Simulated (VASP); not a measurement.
```
PdGe2
1.0
    4.57472     0.00000     0.00000
   -2.28736     3.96182     0.00000
    0.00000     0.00000     2.75960
Pd Ge
1 2
Direct
  0.00000   0.00000   0.00000
  0.33333   0.66667   0.50000
  0.66667   0.33333   0.50000
```

Method: r2SCAN meta-GGA, VASP's PBE PAW potentials (set 64) (plane waves; VASP). Run with 400 eV cut-off, 9×9×12 Γ-centred mesh, tetrahedra with Blöchl corrections, potentials Pd Ge_d.

Q: The job: Ge$_{2}$Pd (relaxed from the AlB2 structure, space group P6/mmm), 3 atoms, r2SCAN, static run, 400 eV, 9×9×12 Γ-centred mesh. Roughly how much core time does it take on a busy server core?

A: About 9 core-minutes (one run on a shared machine, a rough figure). It had 84 irreducible k-points, 23 bands, up to 933 plane waves and 18 electronic steps.

The structure was generated: Ge2Pd was put into the AlB2 type (P6/mmm), which need not be its known phase. It was relaxed first, which changed the volume by -41 %.
